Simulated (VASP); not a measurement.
Output of a VASP run:

OSZICAR:
```
       N       E                     dE             d eps       ncg     rms          rms(c)
DAV:   1     0.154252355408E+03    0.15425E+03   -0.10807E+04   560   0.170E+03
DAV:   2     0.151951139661E+01   -0.15273E+03   -0.14991E+03   590   0.403E+02
DAV:   3    -0.877956129134E+01   -0.10299E+02   -0.10279E+02   710   0.101E+02
DAV:   4    -0.892958025568E+01   -0.15002E+00   -0.14996E+00   686   0.130E+01
DAV:   5    -0.893241009226E+01   -0.28298E-02   -0.28297E-02   724   0.176E+00    0.477E+00
DAV:   6    -0.805030655032E+01    0.88210E+00   -0.16047E+00   784   0.113E+01    0.425E+00
DAV:   7    -0.793830608531E+01    0.11200E+00   -0.39131E-01   750   0.449E+00    0.266E+00
DAV:   8    -0.793597653595E+01    0.23295E-02   -0.17405E-02   656   0.191E+00    0.196E-01
DAV:   9    -0.793588394627E+01    0.92590E-04   -0.17701E-03   850   0.795E-01    0.129E-01
DAV:  10    -0.793597027930E+01   -0.86333E-04   -0.22516E-04   632   0.159E-01    0.391E-02
DAV:  11    -0.793598031665E+01   -0.10037E-04   -0.37405E-05   602   0.992E-02    0.318E-02
DAV:  12    -0.793598057279E+01   -0.25615E-06   -0.65598E-06   770   0.156E-02
   1 F= 0.37322934E+01 E0= 0.37322934E+01  d E =0.373229E+01
```

OUTCAR:
```
------------------------ aborting loop because EDIFF is reached ----------------------------------------
  FORCE on cell =-STRESS in cart. coord.  units (eV):
  Direction    XX          YY          ZZ          XY          YZ          ZX
  --------------------------------------------------------------------------------------
  Total       11.6361492     11.6361492     11.6361492     -0.0000000      0.0000000      0.0000000
  in kB      448.7610715    448.7610715    448.7610715     -0.0000000      0.0000000      0.0000000
  external PRESSURE =      -1.2389285 kB  Pullay stress =     450.0000000 kB
  volume of cell :       41.54
      direct lattice vectors                 reciprocal lattice vectors
     0.000000000  2.748895499  2.748895499    -0.181891236  0.181891236  0.181891236
     2.748895499  0.000000000  2.748895499     0.181891236 -0.181891236  0.181891236
     2.748895499  2.748895499  0.000000000     0.181891236  0.181891236 -0.181891236
 POSITION                                       TOTAL-FORCE (eV/Angst)
 -----------------------------------------------------------------------------------
      1.37445      1.37445      1.37445         0.000000      0.000000      0.000000
      4.12334      4.12334      4.12334        -0.000000     -0.000000     -0.000000
      0.00000      0.00000      0.00000         0.000000     -0.000000      0.000000
 -----------------------------------------------------------------------------------
    total drift:                                0.000000      0.000000      0.000000
  FREE ENERGIE OF THE ION-ELECTRON SYSTEM (eV)
  ---------------------------------------------------
  free  energy   TOTEN  =        -7.9359805728 eV

  energy  without entropy=       -7.9359805728  energy(sigma->0) =       -7.93598057
  enthalpy is  TOTEN    =         3.7322933973 eV   P V=       11.6682739701

 reached required accuracy - stopping structural energy minimisation
```
(Selected blocks of OUTCAR.)

**POSCAR**
```
Na2S
1
   -0.0000000000     2.7488954994     2.7488954994
    2.7488954994     0.0000000000     2.7488954994
    2.7488954994     2.7488954994     0.0000000000
Na S
2 1
Direct
  0.2500000000   0.2500000000   0.2500000000
  0.7500000000   0.7500000000   0.7500000000
  1.0000000000   1.0000000000   0.0000000000
```

Q: Reconstruct the remaining input files.

A: Several could match; the one computed here: the input of the run itself, PBEsol GGA, plane waves, VASP's PBE PAW potentials (set 64).

**INCAR**
```
# general
SYSTEM   =  Na2S
PREC     =  Accurate
ENCUT    =  500
LREAL    =  F
LASPH    =  T

# electronic loop
EDIFF    =  1E-6
NELM     =  100
ALGO     =  Normal

# smearing
ISMEAR   =  0
SIGMA    =  0.05

# functional
GGA      =  PS

# ions
IBRION   =  2
NSW      =  40
ISIF     =  3
EDIFFG   =  -0.02
PSTRESS  =  450

# output
LWAVE    =  F
LCHARG   =  F
```

File KPOINTS:
```
Automatic mesh
0
Gamma
7 7 7
0 0 0
```

POTCAR, in this order: Na_pv S (PBE.64 set). Program: vasp_std.

The compound is Na2S in the antifluorite structure. It was relaxed first under an external pressure of 45 GPa.
